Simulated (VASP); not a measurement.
A convergence study with VASP on LiCl (rock salt): one setting is varied, all else stays as given below, so the limit is that of these other settings. The cell's lengths are 1 % over those of the tabulated start and one atom is moved, so it is off equilibrium.

```yaml
crystal:
  lattice:
    - [0.00000, 2.59570, 2.59570]
    - [2.59570, 0.00000, 2.59570]
    - [2.59570, 2.59570, 0.00000]
  atoms:
    - { symbol: Li, position: [0.00000, 0.00000, 0.00000] }
    - { symbol: Cl, position: [0.48833, 0.51167, 0.51167] }
```

These are PBE GGA, VASP's PBE PAW potentials (set 64) (plane waves; VASP 6.6.1) values and carry that method's errors. The tightest run used: 1000 eV cut-off, 10×10×10 Γ-centred mesh, Gaussian smearing of 0.050 eV, potentials Li_sv Cl.

Gaps are read on the run's mesh, which can miss a band edge.

**Question.** The settings run are ENCUT = 250; ENCUT = 350; ENCUT = 450; ENCUT = 550; ENCUT = 650; ENCUT = 700; ENCUT = 750; ENCUT = 800; ENCUT = 850; ENCUT = 1000. From which on does the energy per atom stay within 0.01 eV/atom of the tightest run?

**Answer.** From ENCUT = 450 on: it is off by 0.0059 there and by no more than 0.01 in any finer run, while ENCUT = 350 is off by 0.0903.
```tsv
setting	E (eV/atom)	pressure (GPa)	gap on the mesh (eV)	plane waves	difference judged (eV/atom)
ENCUT = 250	-4.5997	-5.65	6.660	332	0.9095
ENCUT = 350	-3.7805	-2.63	6.403	534	0.0903
ENCUT = 450	-3.6961	-1.07	6.167	769	0.0059
ENCUT = 550	-3.6915	-0.77	6.138	1034	0.0013
ENCUT = 650	-3.6912	-0.79	6.136	1363	0.0010
ENCUT = 700	-3.6908	-0.79	6.134	1488	0.0006
ENCUT = 750	-3.6904	-0.76	6.132	1660	0.0002
ENCUT = 800	-3.6903	-0.74	6.130	1823	0.0001
ENCUT = 850	-3.6902	-0.72	6.130	1989	0.0000
ENCUT = 1000	-3.6902	-0.73	6.129	2565	0.0000
```

Left out are rungs that failed or repeat a setting and relaxations that didn't move; long series are thinned to 24 rows.

The compound is LiCl in the rock salt structure. The cell was not relaxed at this level, it is distorted from the ideal structure.
